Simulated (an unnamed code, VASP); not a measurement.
# Cross-check of Al3GaO6 between VASP and the unnamed code, part 2 of 3

Wanted: the spread between two codes on one cell, functional and k mesh. The cell is generated by rule, not measured, and may not be a known phase. The cell is taken from a series of runs on this material, whose earlier steps may have relaxed, scaled, displaced or heated it; both programs get it as it stands.

VASP 6.6.1 and the unnamed code.

So far: The structure; the unnamed code: zone-centre phonons, LDA.

## (3) VASP: zone-centre phonons, LDA

Level of this step: LDA; plane waves and PAW (O, Al, Ga_d); invented cell (VASP).

The same cell, functional (in two slightly different forms) and mesh now go to VASP, with its own data sets.

Lines of VASP's logs that name or quote its potential files are left out.

Contents of INCAR:

```
SYSTEM = Al3GaO6
PREC = Accurate
ENCUT = 600
EDIFF = 1E-08
NELM = 120
ISMEAR = 0
SIGMA = 0.01
LREAL = .FALSE.
ALGO = Normal
GGA = CA
NBANDS = 39
LORBIT = 11
LWAVE = .FALSE.
LCHARG = .FALSE.
ISIF = 2
IBRION = 8
LEPSILON = .TRUE.
LASPH = .TRUE.
GGA_COMPAT = .FALSE.
EFERMI = MIDGAP
KPAR = 2
```

Contents of POSCAR:

```
Al3GaO6
1.0
    2.3921099375      1.3810853164      4.3303783163
   -2.3921099375      1.3810853164      4.3303783163
    0.0000000000     -2.7621706327      4.3303783163
O Al Ga
6 3 1
Direct
    0.5559074536      0.9347071292      0.2513735689
    0.2513735689      0.5559074536      0.9347071292
    0.9347071292      0.2513735689      0.5559074536
    0.4431197411      0.0424389684      0.7645983344
    0.7645983344      0.4431197411      0.0424389684
    0.0424389684      0.7645983344      0.4431197411
    0.1509367577      0.1509367577      0.1509367577
    0.6468063680      0.6468063680      0.6468063680
    0.8520052142      0.8520052142      0.8520052142
    0.3581064645      0.3581064645      0.3581064645
```

Contents of KPOINTS:

```
Automatic mesh
0
Gamma
6 6 6
0 0 0
```

PAW data sets: O, Al and Ga_d (LDA family, release 64).

Command:

```
> mpirun -np 2 vasp_std
```

Log:

```text
[banner, memory and clock lines left out]
running    2 mpi-ranks, on    1 nodes
 distrk:  each k-point on    1 cores,    2 groups
 distr:  one band on    1 cores,    1 groups

 POSCAR found type information on POSCAR O AlGa
 POSCAR found :  3 types and      10 ions
 LDA part: xc-table for (Slater(with rela. corr.)+CA(PZ))
 , standard interpolation
 POSCAR, INCAR and KPOINTS ok, starting setup
 FFT: planning ... GRIDC
 FFT: planning ... GRID_SOFT
 FFT: planning ... GRID
 WAVECAR not read
 entering main loop
       N       E                     dE             d eps       ncg     rms          rms(c)
DAV:   1     0.612032594841E+03    0.61203E+03   -0.30890E+04  3509   0.217E+03
DAV:   2    -0.712220399514E+01   -0.61915E+03   -0.57824E+03  3630   0.592E+02
DAV:   3    -0.849077570805E+02   -0.77786E+02   -0.76984E+02  3460   0.166E+02
DAV:   4    -0.880644945042E+02   -0.31567E+01   -0.31445E+01  4201   0.364E+01
DAV:   5    -0.881228826902E+02   -0.58388E-01   -0.58329E-01  3839   0.471E+00    0.175E+01
DAV:   6    -0.795100133680E+02    0.86129E+01   -0.29886E+01  4922   0.591E+01    0.565E+00
DAV:   7    -0.794729754181E+02    0.37038E-01   -0.19625E+00  3675   0.766E+00    0.329E+00
DAV:   8    -0.793756497518E+02    0.97326E-01   -0.24962E-01  4155   0.343E+00    0.658E-01
DAV:   9    -0.793650036415E+02    0.10646E-01   -0.43837E-02  5001   0.177E+00    0.238E-01
DAV:  10    -0.793652190274E+02   -0.21539E-03   -0.46055E-03  3866   0.410E-01    0.108E-01
DAV:  11    -0.793651773674E+02    0.41660E-04   -0.31743E-04  4105   0.119E-01    0.442E-02
DAV:  12    -0.793651707839E+02    0.65834E-05   -0.30254E-05  4009   0.387E-02    0.221E-02
DAV:  13    -0.793651689483E+02    0.18357E-05   -0.82553E-06  4033   0.196E-02    0.669E-03
DAV:  14    -0.793651685063E+02    0.44198E-06   -0.17708E-06  4842   0.113E-02    0.188E-03
DAV:  15    -0.793651684844E+02    0.21883E-07   -0.56751E-07  3801   0.495E-03    0.860E-04
DAV:  16    -0.793651684805E+02    0.39036E-08   -0.39702E-08  3474   0.150E-03
   1 F= -.79365168E+02 E0= -.79365168E+02  d E =0.000000E+00
 Linear response reoptimize wavefunctions to high precision
DAV:   1    -0.793651684801E+02    0.35743E-09   -0.76180E-09  2729   0.661E-04
DAV:   2    -0.793651684803E+02   -0.13370E-09   -0.11386E-09  2358   0.255E-04
DAV:   3    -0.793651684803E+02    0.27285E-11   -0.21423E-10  2302   0.976E-05
 Linear response G [H, r] |phi>, progress :
  Direction:   1
       N       E                     dE             d eps       ncg     rms
RMM:   1    -0.205699586116E+03   -0.20570E+03    0.13181E+02  4948   0.242E+02
RMM:   2    -0.188692468808E+03    0.17007E+02   -0.12354E+02  6385   0.500E+01
RMM:   3    -0.189203854283E+03   -0.51139E+00   -0.61651E+00  6948   0.140E+01
RMM:   4    -0.189247840812E+03   -0.43987E-01   -0.38744E-01  6851   0.296E+00
RMM:   5    -0.189249065970E+03   -0.12252E-02   -0.25935E-02  7032   0.754E-01
RMM:   6    -0.189249132551E+03   -0.66581E-04   -0.21963E-03  6895   0.176E-01
RMM:   7    -0.189249107631E+03    0.24921E-04   -0.29792E-04  7037   0.530E-02
RMM:   8    -0.189249102087E+03    0.55435E-05   -0.85850E-05  7010   0.172E-02
RMM:   9    -0.189249097820E+03    0.42671E-05   -0.24265E-05  7096   0.763E-03
RMM:  10    -0.189249096568E+03    0.12519E-05   -0.11556E-05  7011   0.489E-03
RMM:  11    -0.189249096084E+03    0.48360E-06   -0.74262E-06  6746   0.408E-03
RMM:  12    -0.189249096270E+03   -0.18539E-06   -0.66201E-06  6451   0.390E-03
RMM:  13    -0.189249096277E+03   -0.74769E-08   -0.11091E-05  6314   0.385E-03
RMM:  14    -0.189249096482E+03   -0.20420E-06   -0.10511E-05  6222   0.382E-03
 Linear response G [H, r] |phi>, progress :
  Direction:   2
       N       E                     dE             d eps       ncg     rms
RMM:   1    -0.205226124255E+03   -0.20523E+03    0.13365E+02  4948   0.244E+02
RMM:   2    -0.190173472885E+03    0.15053E+02   -0.13312E+02  6400   0.502E+01
RMM:   3    -0.190659119819E+03   -0.48565E+00   -0.63384E+00  7018   0.137E+01
RMM:   4    -0.190692204317E+03   -0.33084E-01   -0.36914E-01  6809   0.278E+00
RMM:   5    -0.190693053210E+03   -0.84889E-03   -0.23295E-02  7047   0.705E-01
RMM:   6    -0.190693181586E+03   -0.12838E-03   -0.16119E-03  6880   0.167E-01
RMM:   7    -0.190693209680E+03   -0.28094E-04   -0.30285E-04  7092   0.480E-02
RMM:   8    -0.190693190161E+03    0.19520E-04    0.15786E-05  6993   0.150E-02
RMM:   9    -0.190693195272E+03   -0.51116E-05   -0.22066E-05  7152   0.677E-03
RMM:  10    -0.190693193154E+03    0.21181E-05    0.52693E-07  6978   0.467E-03
RMM:  11    -0.190693193811E+03   -0.65633E-06   -0.61560E-06  6789   0.409E-03
RMM:  12    -0.190693193572E+03    0.23861E-06   -0.73160E-06  6485   0.393E-03
RMM:  13    -0.190693193918E+03   -0.34595E-06   -0.33781E-05  6300   0.390E-03
RMM:  14    -0.190693193150E+03    0.76800E-06   -0.38291E-05  6245   0.387E-03
 Linear response G [H, r] |phi>, progress :
  Direction:   3
[...]
Born effective charge ion    7 direction 1 :   2.938   0.096   0.000
 Linear response progress:
  Degree of freedom:   8/ 14
       N       E                     dE             d eps       ncg     rms          rms(c)
RMM:   1    -0.143560129870E-01   -0.14356E-01    0.23725E-02  8852   0.992E-01
RMM:   2    -0.882157036117E-02    0.55344E-02   -0.31811E-03  5977   0.306E-01    0.769E-02
[...]
RMM:   6    -0.846457975295E-02    0.75556E-05   -0.29654E-06  6802   0.704E-03    0.245E-03
RMM:   7    -0.846297882220E-02    0.16009E-05   -0.20234E-07  6434   0.328E-03    0.718E-04
RMM:   8    -0.846245830820E-02    0.52051E-06    0.49089E-08  6888   0.906E-04    0.298E-04
RMM:   9    -0.846266573805E-02   -0.20743E-06    0.29130E-09  6758   0.298E-04    0.388E-05
RMM:  10    -0.846270375525E-02   -0.38017E-07    0.40826E-09  6992   0.890E-05    0.260E-05
RMM:  11    -0.846273130477E-02   -0.27550E-07   -0.33545E-10  6959   0.385E-05    0.507E-06
RMM:  12    -0.846272617931E-02    0.51255E-08   -0.19854E-09  7066   0.251E-05    0.375E-06
 first order change of Fermi-energy  -0.54512E-01
 force on displaced ion       8 direction 3 :  -0.000  -0.000 -18.708
 Born effective charge ion    8 direction 3 :   0.000   0.000   2.830
 Linear response progress:
  Degree of freedom:  11/ 14
       N       E                     dE             d eps       ncg     rms          rms(c)
RMM:   1    -0.159503867388E-01   -0.15950E-01    0.15344E-02 25861   0.975E-01
RMM:   2    -0.905854025357E-02    0.68918E-02   -0.35267E-03 16804   0.300E-01    0.904E-02
RMM:   3    -0.886009064600E-02    0.19845E-03   -0.32346E-04 19787   0.102E-01    0.474E-02
RMM:   4    -0.882006763019E-02    0.40023E-04   -0.50857E-05 18834   0.385E-02    0.178E-02
RMM:   5    -0.881767031906E-02    0.23973E-05   -0.76664E-06 19715   0.162E-02    0.461E-03
RMM:   6    -0.881510191459E-02    0.25684E-05   -0.13200E-08 18663   0.434E-03    0.186E-03
RMM:   7    -0.881226153026E-02    0.28404E-05   -0.46230E-07 19325   0.233E-03    0.370E-04
RMM:   8    -0.881236243925E-02   -0.10091E-06   -0.13252E-08 17836   0.709E-04    0.196E-04
RMM:   9    -0.881223938506E-02    0.12305E-06   -0.82254E-09 19439   0.283E-04    0.327E-05
RMM:  10    -0.881224181152E-02   -0.24265E-08   -0.68560E-09 19428   0.749E-05    0.156E-05
 first order change of Fermi-energy   0.86926E-03
 force on displaced ion       9 direction 1 : -20.337  -0.000  -0.000
 Born effective charge ion    9 direction 1 :   2.990  -0.188   0.000
 Linear response progress:
  Degree of freedom:  12/ 14
       N       E                     dE             d eps       ncg     rms          rms(c)
RMM:   1    -0.142852901271E-01   -0.14285E-01    0.21873E-02  9070   0.938E-01
RMM:   2    -0.876546976086E-02    0.55198E-02   -0.30126E-03  6011   0.285E-01    0.772E-02
RMM:   3    -0.853994134708E-02    0.22553E-03   -0.28296E-04  6923   0.957E-02    0.477E-02
RMM:   4    -0.843793660843E-02    0.10200E-03   -0.15438E-04  6659   0.645E-02    0.109E-02
RMM:   5    -0.843105070899E-02    0.68859E-05   -0.13160E-05  6921   0.187E-02    0.577E-03
RMM:   6    -0.842177227972E-02    0.92784E-05   -0.44285E-06  6771   0.806E-03    0.264E-03
RMM:   7    -0.842067276341E-02    0.10995E-05   -0.53643E-07  6513   0.364E-03    0.763E-04
RMM:   8    -0.842001862562E-02    0.65414E-06    0.25331E-08  6940   0.105E-03    0.349E-04
RMM:   9    -0.842015310468E-02   -0.13448E-06   -0.15565E-08  6721   0.360E-04    0.584E-05
RMM:  10    -0.842019211779E-02   -0.39013E-07   -0.11170E-08  6829   0.121E-04    0.302E-05
RMM:  11    -0.842022102354E-02   -0.28906E-07   -0.10534E-08  6960   0.425E-05    0.100E-05
RMM:  12    -0.842022019409E-02    0.82946E-09   -0.11745E-08  6815   0.267E-05    0.320E-06
 first order change of Fermi-energy   0.19477E+00
 force on displaced ion       9 direction 3 :  -0.000  -0.000 -18.460
 Born effective charge ion    9 direction 3 :   0.000   0.000   3.015
 Linear response progress:
  Degree of freedom:  13/ 14
       N       E                     dE             d eps       ncg     rms          rms(c)
RMM:   1    -0.171140177842E+00   -0.17114E+00    0.37586E-01  9559   0.835E+00
RMM:   2    -0.167538212286E+00    0.36020E-02   -0.56862E-02 18128   0.152E+00    0.768E-02
RMM:   3    -0.167506430603E+00    0.31782E-04   -0.33724E-03 18689   0.315E-01    0.505E-02
RMM:   4    -0.167107100449E+00    0.39933E-03   -0.30641E-04 19010   0.101E-01    0.196E-02
RMM:   5    -0.166879106543E+00    0.22799E-03   -0.44017E-05 19730   0.386E-02    0.415E-03
RMM:   6    -0.166875864164E+00    0.32424E-05    0.15593E-06 20456   0.121E-02    0.182E-03
RMM:   7    -0.166881472218E+00   -0.56081E-05   -0.21494E-06 19833   0.477E-03    0.740E-04
RMM:   8    -0.166881424957E+00    0.47261E-07    0.79392E-07 20446   0.198E-03    0.165E-04
RMM:   9    -0.166881083890E+00    0.34107E-06    0.11249E-07 20620   0.879E-04    0.112E-04
RMM:  10    -0.166881189355E+00   -0.10547E-06    0.31958E-07 20141   0.400E-04    0.281E-05
RMM:  11    -0.166881208619E+00   -0.19264E-07    0.27436E-08 20727   0.202E-04    0.703E-06
RMM:  12    -0.166881200289E+00    0.83305E-08    0.40999E-08 20794   0.120E-04    0.439E-06
 first order change of Fermi-energy  -0.35631E-01
 force on displaced ion      10 direction 1 : -20.020   0.000  -0.000
 Born effective charge ion   10 direction 1 :   3.130   0.045   0.000
 Linear response progress:
  Degree of freedom:  14/ 14
       N       E                     dE             d eps       ncg     rms          rms(c)
RMM:   1    -0.169178756983E+00   -0.16918E+00    0.44842E-01  3431   0.844E+00
RMM:   2    -0.166937867212E+00    0.22409E-02   -0.55391E-02  6350   0.152E+00    0.755E-02
RMM:   3    -0.166907467755E+00    0.30399E-04   -0.33099E-03  6548   0.304E-01    0.519E-02
RMM:   4    -0.166509102818E+00    0.39836E-03   -0.32661E-04  6790   0.103E-01    0.222E-02
RMM:   5    -0.166235088025E+00    0.27401E-03   -0.83596E-05  6861   0.471E-02    0.475E-03
RMM:   6    -0.166239846899E+00   -0.47589E-05   -0.11436E-05  7111   0.141E-02    0.251E-03
RMM:   7    -0.166245220579E+00   -0.53737E-05   -0.33988E-06  6878   0.539E-03    0.777E-04
RMM:   8    -0.166245550014E+00   -0.32944E-06   -0.60252E-07  7173   0.203E-03    0.413E-04
RMM:   9    -0.166245181584E+00    0.36843E-06   -0.18045E-07  7014   0.103E-03    0.950E-05
RMM:  10    -0.166245080007E+00    0.10158E-06   -0.18704E-07  7342   0.370E-04    0.523E-05
RMM:  11    -0.166244985867E+00    0.94139E-07   -0.36029E-08  7085   0.178E-04    0.961E-06
RMM:  12    -0.166244962330E+00    0.23538E-07   -0.22420E-08  7239   0.102E-04    0.499E-06
RMM:  13    -0.166244954141E+00    0.81882E-08    0.11055E-08  7265   0.739E-05    0.101E-06
 first order change of Fermi-energy  -0.38163E+00
 force on displaced ion      10 direction 3 :   0.000  -0.000 -15.363
 Born effective charge ion   10 direction 3 :  -0.000   0.000   3.091
 Born effective charges drift removed
 Linear response finished
```

[end of part 2 of 3]

[Lines on the potential files, build, host, timing and source positions are cut from VASP's logs without a mark.]

[Logs are printed without paths, hosts, clocks, repeated set-up lines and the standing remarks that a program may print on its own settings, such as how far it seeks lower states.]

[Hosts, paths, dates, database ids (printed as entryN), source tags and the programs' standing remarks are cut or masked in the printed files.]

[VASP runs that did not converge can be left out without a line of their own.]
